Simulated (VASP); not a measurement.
# Hf2Pt3 (P-3m1) in VASP: notebook

One crystal, Hf2Pt3, is run at these levels: PBE; tasks: single point.

Everything below comes from runs of VASP 6.6.1. Logs are shortened: lines on timing, memory, paths and dates and some standing lists are left out, and cuts for length are marked.

## 1. Starting point

Symmetry: P-3m1, No. 164, trigonal system. The conventional cell has a = 4.008 Å, b = 4.008 Å, c = 6.236 Å, α = 90.00°, β = 90.00°, γ = 120.00°. Hf (site symmetry 3m) has 7 Pt at 2.41 to 2.77 Å as nearest neighbours. Pt (site symmetry -3m) is surrounded by 6 Hf at 2.77 Å. Pt (site symmetry 3m) has 4 Hf at 2.41 to 2.49 Å as nearest neighbours.

The cell was built by a generator and needn't be a form met in nature.

## 2. Single point, PBE

The input, INCAR:

```
PREC = Accurate ; ENCUT = 520
EDIFF = 1E-7 ; ISMEAR = 0
SIGMA = 0.1 ; LREAL = F
LASPH = T ; NELM = 100
ALGO = Normal ; ISIF = 2
LWAVE = F ; LCHARG = F
GGA = PE ; NBANDS = 33
```

The input, KPOINTS:

```
Automatic mesh
0
Gamma
  6 6 4
```

The input, POSCAR:

```
Hf2Pt3
1.0
    4.0081688238      0.0000000000      0.0000000000
   -2.0040844119      3.4711760240      0.0000000000
    0.0000000000      0.0000000000      6.2360596167
Hf Pt
2 3
Direct
    0.3333333333      0.6666666667      0.2450000000
    0.6666666667      0.3333333333      0.7550000000
    0.0000000000      0.0000000000      0.0000000000
    0.3333333333      0.6666666667      0.6450000000
    0.6666666667      0.3333333333      0.3550000000
```

Potentials or basis: VASP PAW PBE potentials, release 64 (Hf_pv, Pt).

Command:

```console
> cat potpaw_PBE.64/Hf_pv/POTCAR potpaw_PBE.64/Pt/POTCAR > POTCAR
> mpirun -np 1 vasp_std > vasp.out
```

OUTCAR:

```text
PREC = Accurate
   ENCUT = 520
   EDIFF = 1E-7
   ISMEAR = 0
   LREAL = F
   LASPH = T
   NELM = 100
   ISIF = 2
   GGA = PE

 ion  position               nearest neighbor table
   1  0.333  0.667  0.245-   5 2.41   5 2.41   5 2.41   4 2.49   3 2.77   3 2.77   3 2.77   2 3.83
                             2 3.83   2 3.83
   2  0.667  0.333  0.755-   4 2.41   4 2.41   4 2.41   5 2.49   3 2.77   3 2.77   3 2.77   1 3.83
                             1 3.83   1 3.83
   3  0.000  0.000  0.000-   1 2.77   2 2.77   1 2.77   2 2.77   2 2.77   1 2.77   4 3.20   5 3.20
                             5 3.20   4 3.20   5 3.20   4 3.20
   4  0.333  0.667  0.645-   2 2.41   2 2.41   2 2.41   1 2.49   5 2.94   5 2.94   5 2.94   3 3.20
                             3 3.20   3 3.20
   5  0.667  0.333  0.355-   1 2.41   1 2.41   1 2.41   2 2.49   4 2.94   4 2.94   4 2.94   3 3.20
                             3 3.20   3 3.20

  LATTYP: Found a hexagonal cell.
 ALAT       =     4.0081688238
 C/A-ratio  =     1.5558375634

  Lattice vectors:

 A1 = (   4.0081688238,   0.0000000000,   0.0000000000)
 A2 = (  -2.0040844119,   3.4711760240,   0.0000000000)
 A3 = (   0.0000000000,   0.0000000000,   6.2360596167)

Analysis of symmetry for initial positions (statically):
=====================================================================
 Subroutine PRICEL returns:
 Original cell was already a primitive cell.

 Routine SETGRP: Setting up the symmetry group for a
 hexagonal supercell.

 Subroutine GETGRP returns: Found 12 space group operations
 (whereof 12 operations were pure point group operations)
 out of a pool of 24 trial point group operations.

The static configuration has the point symmetry D_3d.

Analysis of symmetry for dynamics (positions and initial velocities):
=====================================================================
 Subroutine PRICEL returns:
 Original cell was already a primitive cell.

 Routine SETGRP: Setting up the symmetry group for a
 hexagonal supercell.

 Subroutine GETGRP returns: Found 12 space group operations
 (whereof 12 operations were pure point group operations)
 out of a pool of 24 trial point group operations.

The dynamic configuration has the point symmetry D_3d.

 Subroutine INISYM returns: Found 12 space group operations
 (whereof 12 operations are pure point group operations),
 and found     1 'primitive' translations

----------------------------------------------------------------------------------------

                                     Primitive cell

  volume of cell :      86.7627

  direct lattice vectors                    reciprocal lattice vectors
     4.008168824  0.000000000  0.000000000     0.249490489  0.144043401  0.000000000
    -2.004084412  3.471176024  0.000000000     0.000000000  0.288086802  0.000000000
     0.000000000  0.000000000  6.236059617     0.000000000  0.000000000  0.160357672

  length of vectors
     4.008168824  4.008168824  6.236059617     0.288086802  0.288086802  0.160357672

  position of ions in fractional coordinates (direct lattice)
     0.333333333  0.666666667  0.245000000
     0.666666667  0.333333333  0.755000000
     0.000000000  0.000000000  0.000000000
     0.333333333  0.666666667  0.645000000
     0.666666667  0.333333333  0.355000000

  ion indices of the primitive-cell ions
   primitive index   ion index
                 1           1
                 2           2
                 3           3
                 4           4
                 5           5

----------------------------------------------------------------------------------------

 KPOINTS: Automatic mesh

Automatic generation of k-mesh.
 Grid dimensions read from file:
 generate k-points for:    6    6    4

 Generating k-lattice:

  Cartesian coordinates                     Fractional coordinates (reciprocal lattice)
     0.041581748  0.024007234  0.000000000     0.166666667  0.000000000  0.000000000
     0.000000000  0.048014467  0.000000000     0.000000000  0.166666667  0.000000000
     0.000000000  0.000000000  0.040089418     0.000000000  0.000000000  0.250000000

  Length of vectors
     0.048014467  0.048014467  0.040089418

  Shift w.r.t. Gamma in fractional coordinates (k-lattice)
     0.000000000  0.000000000  0.000000000

 Subroutine IBZKPT returns following result:
 ===========================================

 Found     24 irreducible k-points:

 Following reciprocal coordinates:
            Coordinates               Weight
  0.000000  0.000000  0.000000      1.000000
  0.166667 -0.000000  0.000000      6.000000
  0.333333 -0.000000  0.000000      6.000000
  0.500000  0.000000  0.000000      3.000000
  0.166667  0.166667  0.000000      6.000000
  0.333333  0.166667  0.000000     12.000000
[... 16 lines left out ...]
  0.333333  0.166667  0.500000     12.000000
  0.333333  0.333333  0.500000      2.000000
   k-points           NKPTS =     24   k-points in BZ     NKDIM =     24   number of bands    NBANDS=     33
   number of dos      NEDOS =    301   number of ions     NIONS =      5
   total plane-waves  NPLWV =  43200
   dimension x,y,z NGX =    30 NGY =   30 NGZ =   48
   dimension x,y,z NGXF=    60 NGYF=   60 NGZF=   96
   ions per type =               2   3
   NGX,Y,Z   is equivalent  to a cutoff of  12.44, 12.44, 12.80 a.u.
   NGXF,Y,Z  is equivalent  to a cutoff of  24.89, 24.89, 25.59 a.u.
 SYSTEM =  unknown system
   PREC   = accura    normal or accurate (medium, high low for compatibility)
   ISTART =      0    job   : 0-new  1-cont  2-samecut
   ICHARG =      2    charge: 1-file 2-atom 10-const
   ISPIN  =      1    spin polarized calculation?
   LNONCOLLINEAR =      F non collinear calculations
   LSORBIT =      F    spin-orbit coupling
   LASPH  =      T    aspherical Exc in radial PAW
   ENCUT  =  520.0 eV  38.22 Ry    6.18 a.u.   7.45  7.45 11.59*2*pi/ulx,y,z
   NELM   =    100;   NELMIN=  2; NELMDL= -5     # of ELM steps
   EDIFF  = 0.1E-06   stopping-criterion for ELM
   LREAL  =      F    real-space projection
   EDIFFG = 0.1E-05   stopping-criterion for IOM
   NSW    =      0    number of steps for IOM
   IBRION =     -1    ionic relax: 0-MD 1-quasi-New 2-CG
   NFREE  =      0    steps in history (QN), initial steepest desc. (CG)
   ISIF   =      2    stress and relaxation
   ISYM   =      2    0-nonsym 1-usesym 2-fastsym
   POTIM  = 0.5000    time-step for ionic-motion
   TEBEG  =    0.0;   TEEND  =   0.0 temperature during run
   PSTRESS=    0.0 pullay stress
   NELECT =      50.0000    total number of electrons
   NUPDOWN=      -1.0000    fix difference up-down
   EMIN   =  10.00;   EMAX   =-10.00  energy-range for DOS
   EFERMI =   0.00;   METHOD = LEGACY
   ISMEAR =     0;   SIGMA  =   0.10  broadening in eV -4-tet -1-fermi 0-gaus
   EFERMI_NEDOS =   21; number of points for ismear=-14 and -15
   IALGO  =     38    algorithm
   IMIX   =      4    mixing-type and parameters
     AMIX     =   0.40;   BMIX     =  1.00
     AMIX_MAG =   1.60;   BMIX_MAG =  1.00
  volume/ion in A,a.u.               =      17.35       117.10
  Fermi-wavevector in a.u.,A,eV,Ry     =   1.362345  2.574459 25.252205  1.855985
  Thomas-Fermi vector in A             =   2.488843
   LORBIT       =      0    0 simple, 1 ext, 2 COOP (PROOUT), +10 PAW based schemes
   GGA     = PE    functional components
   LHFCALC =     F    Hartree Fock is set to
   AEXX    =    0.0000 exact exchange contribution
   IVDW    =     0    specifies the selected vdW correction
   LEPSILON=     F    determine dielectric tensor
   LRPA    =     F    only Hartree local field effects (RPA)
 non-spin polarized calculation
 Gauss-broadening in eV      SIGMA  =   0.10
  energy-cutoff  :      520.00
  volume of cell :       86.76
 maximum number of plane-waves:      2376
 NGX is ok and might be reduce to    30
   NGX = 15   NGY = 15   NGZ = 23

 number of electron      49.9999996 magnetization

 Free energy of the ion-electron system (eV)
  ---------------------------------------------------
  ext. energy  EPLUGINS =         0.00000000
  ---------------------------------------------------
  free energy    TOTEN  =       -38.71955266 eV

  energy without entropy =      -38.70200298  energy(sigma->0) =      -38.71077782

 E-fermi :   8.8061     XC(G=0): -12.3803

 val. band max:        8.7985136678   @ k =   0.1667  -0.0000   0.5000
 cond. band min:       8.8113044958   @ k =  -0.1667   0.5000   0.2500
 fundamental gap:      0.0127908280
 Fermi energy:         8.8061145429

 k-point     1 :       0.0000    0.0000    0.0000
  band No.  band energies     occupation
      1     -22.1963      2.00000
      2     -22.1343      2.00000
      3     -22.1343      2.00000
      4     -22.1237      2.00000
      5     -22.1237      2.00000
      6     -22.1124      2.00000
[... 25 lines left out ...]
     32      13.0175      0.00000
     33      13.2085      0.00000

 k-point     2 :       0.1667   -0.0000    0.0000
  band No.  band energies     occupation
      1     -22.1870      2.00000
      2     -22.1450      2.00000
      3     -22.1389      2.00000
      4     -22.1304      2.00000
      5     -22.1212      2.00000
      6     -22.1122      2.00000
[... 25 lines left out ...]
     32      12.4777      0.00000
     33      12.8253      0.00000

 k-point     3 :       0.3333   -0.0000    0.0000
  band No.  band energies     occupation
      1     -22.1766      2.00000
      2     -22.1721      2.00000
      3     -22.1473      2.00000
      4     -22.1220      2.00000
      5     -22.1189      2.00000
      6     -22.1167      2.00000
[... 25 lines left out ...]
     32      12.6372      0.00000
     33      12.6688      0.00000

 k-point     4 :       0.5000    0.0000    0.0000
  band No.  band energies     occupation
      1     -22.1875      2.00000
      2     -22.1783      2.00000
      3     -22.1375      2.00000
      4     -22.1270      2.00000
      5     -22.1163      2.00000
      6     -22.1159      2.00000
[... 673 lines left out ...]
     32      12.9046      0.00000
     33      13.6264      0.00000

 k-point    23 :       0.3333    0.1667    0.5000
  band No.  band energies     occupation
      1     -22.2039      2.00000
      2     -22.1831      2.00000
      3     -22.1341      2.00000
      4     -22.1272      2.00000
      5     -22.1117      2.00000
      6     -22.1071      2.00000
[... 25 lines left out ...]
     32      12.4142      0.00000
     33      12.8076      0.00000

 k-point    24 :       0.3333    0.3333    0.5000
  band No.  band energies     occupation
      1     -22.1902      2.00000
      2     -22.1902      2.00000
      3     -22.1464      2.00000
      4     -22.1160      2.00000
      5     -22.1160      2.00000
      6     -22.1125      2.00000
[... 25 lines left out ...]
     32      12.5009      0.00000
     33      12.5009      0.00000

------------------------ aborting loop because EDIFF is reached ----------------------------------------

  FORCE on cell =-STRESS in cart. coord.  units (eV):
  Direction    XX          YY          ZZ          XY          YZ          ZX
  --------------------------------------------------------------------------------------
  -------------------------------------------------------------------------------------
  Total       27.4017570     27.4017570     18.6009391      0.0000000      0.0000000     -0.0000000
  in kB      506.0064947    506.0064947    343.4887779      0.0000000      0.0000000     -0.0000000
  external PRESSURE =     451.8339224 kB  Pullay stress =       0.0000000 kB

 VOLUME and BASIS-vectors are now :
 -----------------------------------------------------------------------------
  energy-cutoff  :      520.00
  volume of cell :       86.76
      direct lattice vectors                 reciprocal lattice vectors
     4.008168824  0.000000000  0.000000000     0.249490489  0.144043401  0.000000000
    -2.004084412  3.471176024  0.000000000     0.000000000  0.288086802  0.000000000
     0.000000000  0.000000000  6.236059617     0.000000000  0.000000000  0.160357672

 POSITION                                       TOTAL-FORCE (eV/Angst)
 -----------------------------------------------------------------------------------
     -0.00000      2.31412      1.52783         0.000000     -0.000000     -5.425791
      2.00408      1.15706      4.70823        -0.000000      0.000000      5.425791
      0.00000      0.00000      0.00000         0.000000      0.000000      0.000000
     -0.00000      2.31412      4.02226         0.000000      0.000000     -0.175450
      2.00408      1.15706      2.21380         0.000000      0.000000      0.175450
 -----------------------------------------------------------------------------------
    total drift:                                0.000000      0.000000     -0.000000

  FREE ENERGIE OF THE ION-ELECTRON SYSTEM (eV)
  ---------------------------------------------------
  free  energy   TOTEN  =       -38.7195526616 eV

  energy  without entropy=      -38.7020029847  energy(sigma->0) =      -38.71077782
```

Run time: 40 s. Hardware: 1 thread of AMD EPYC 9R45 (Zen 5), shared host; peak memory 0.2 GiB.

Results:

```
Free energy            : -38.7196 eV
Pressure               : 45.2 GPa
Largest force          : 5.426 eV/Å
Band gap on the k mesh : none (metal or under the smearing width)
```

Forces on the atoms (eV/Å):
```
Hf   0.000  0.000 -5.426
Hf   0.000  0.000  5.426
Pt   0.000  0.000  0.000
Pt   0.000  0.000 -0.175
Pt   0.000  0.000  0.175
```

Levels at points of the mesh, in eV from the Fermi level:
| k point | band 21 | band 22 | band 23 | band 24 | band 25 | band 26 | band 27 | band 28 | band 29 | band 30 |
| --- | --- | --- | --- | --- | --- | --- | --- | --- | --- | --- |
| (0.00, 0.00, 0.00) | -3.21 | -3.00 | -3.00 | -2.84 | 1.33 | 1.33 | 2.12 | 2.12 | 2.91 | 3.14 |
| (0.50, 0.00, 0.00) | -3.29 | -2.64 | -1.87 | -0.40 | -0.23 | 0.60 | 1.23 | 1.94 | 2.43 | 2.64 |
| (0.00, 0.00, 0.50) | -3.62 | -1.89 | -1.89 | -1.33 | -0.21 | -0.21 | 0.44 | 2.49 | 2.49 | 4.18 |
| (0.50, 0.00, 0.50) | -3.07 | -3.03 | -3.00 | -2.40 | -0.74 | 0.40 | 0.57 | 2.09 | 2.37 | 3.14 |

Caveat: the pressure on the cell as given is tens of GPa; forces of over 1 eV/Å show positions far from the minimum, so gaps and moduli don't describe the material at rest.

## 3. Single point, PBE

This run uses another cell than the first one, of 20.19 Å³/atom, 1.163 times its volume.

The input, INCAR:

```
ALGO = Fast
EDIFF = 1E-6
ENCUT = 520
GGA = PE
ISIF = 2
ISMEAR = 0
LASPH = True
LCHARG = False
LREAL = False
LWAVE = False
NBANDS = 33
NELM = 100
PREC = Accurate
SIGMA = 0.1
```

The input, KPOINTS:

```
k-points
0
Gamma
  9 9 8
```

The input, POSCAR:

```
Hf2Pt3
1.0
    4.5753073405      0.0000000000      0.0000000000
   -2.2876536703      3.9623323870      0.0000000000
    0.0000000000      0.0000000000      5.5677813854
Hf Pt
2 3
Direct
    0.3333333333      0.6666666667      0.2043676462
    0.6666666667      0.3333333333      0.7956323538
    0.0000000000      0.0000000000      0.0000000000
    0.3333333333      0.6666666667      0.6988405118
    0.6666666667      0.3333333333      0.3011594882
```

Potentials or basis: VASP PAW PBE potentials, release 64 (Hf_pv, Pt).

Command:

```console
> cat potpaw_PBE.64/Hf_pv/POTCAR potpaw_PBE.64/Pt/POTCAR > POTCAR
> mpirun -np 1 vasp_std > vasp.out
```

OUTCAR:

```text
EDIFF = 1E-6
   ENCUT = 520
   GGA = PE
   ISIF = 2
   ISMEAR = 0
   LASPH = True
   LREAL = False
   NELM = 100
   PREC = Accurate

 ion  position               nearest neighbor table
   1  0.333  0.667  0.204-   5 2.70   5 2.70   5 2.70   4 2.75   4 2.81   3 2.88   3 2.88   3 2.88
                             2 3.49   2 3.49   2 3.49
   2  0.667  0.333  0.796-   4 2.70   4 2.70   4 2.70   5 2.75   5 2.81   3 2.88   3 2.88   3 2.88
                             1 3.49   1 3.49   1 3.49
   3  0.000  0.000  0.000-   1 2.88   2 2.88   2 2.88   1 2.88   2 2.88   1 2.88   4 3.13   5 3.13
[... 1077 lines left out ...]
  -------------------------------------------------------------------------------------
  Total       -0.6716606     -0.6716606     -0.6175519      0.0000000      0.0000000      0.0000000
  in kB      -10.6612247    -10.6612247     -9.8023609      0.0000000      0.0000000      0.0000000
  external PRESSURE =     -10.3749367 kB  Pullay stress =       0.0000000 kB

 VOLUME and BASIS-vectors are now :
 -----------------------------------------------------------------------------
  energy-cutoff  :      520.00
  volume of cell :      100.94
      direct lattice vectors                 reciprocal lattice vectors
     4.575307341  0.000000000  0.000000000     0.218564552  0.126188303  0.000000000
    -2.287653670  3.962332387  0.000000000     0.000000000  0.252376606  0.000000000
     0.000000000  0.000000000  5.567781385     0.000000000  0.000000000  0.179604753

 POSITION                                       TOTAL-FORCE (eV/Angst)
 -----------------------------------------------------------------------------------
     -0.00000      2.64155      1.13787        -0.000000      0.000000     -0.008913
      2.28765      1.32078      4.42991         0.000000      0.000000      0.008913
      0.00000      0.00000      0.00000        -0.000000      0.000000     -0.000000
     -0.00000      2.64155      3.89099        -0.000000     -0.000000      0.039379
      2.28765      1.32078      1.67679         0.000000      0.000000     -0.039379
 -----------------------------------------------------------------------------------
    total drift:                                0.000000      0.000000      0.000000

  FREE ENERGIE OF THE ION-ELECTRON SYSTEM (eV)
  ---------------------------------------------------
  free  energy   TOTEN  =       -42.3330717432 eV

  energy  without entropy=      -42.3122847842  energy(sigma->0) =      -42.32267826
```

stdout:

```text
POSCAR found type information on POSCAR HfPt
 POSCAR found :  2 types and       5 ions
 scaLAPACK will be used
 LDA part: xc-table for (Slater+PW92), standard interpolation
 POSCAR, INCAR and KPOINTS ok, starting setup
 FFT: planning ... GRIDC
 FFT: planning ... GRID_SOFT
 FFT: planning ... GRID
 WAVECAR not read
 entering main loop
```

Run time: 3 min. Hardware: 1 thread of AMD EPYC 9R45 (Zen 5), shared host; peak memory 0.36 GiB.

What came out:

| Quantity | Value |
| --- | --- |
| Free energy | -42.3331 eV |
| Pressure | -1.0 GPa |
| Largest force | 0.039 eV/Å |
| Band gap on the k mesh | none (metal or under the smearing width) |

Forces on the atoms (eV/Å):
```
Hf   0.000  0.000 -0.009
Hf   0.000  0.000  0.009
Pt   0.000  0.000  0.000
Pt   0.000  0.000  0.039
Pt   0.000  0.000 -0.039
```

Levels at points of the mesh, in eV from the Fermi level:
| k point | band 23 | band 24 | band 25 | band 26 | band 27 | band 28 |
| --- | --- | --- | --- | --- | --- | --- |
| (0.00, 0.00, 0.00) | -2.38 | -1.04 | 0.09 | 0.09 | 1.83 | 1.83 |
| (0.00, 0.00, 0.50) | -1.47 | -1.11 | -1.11 | -1.05 | 1.13 | 1.22 |
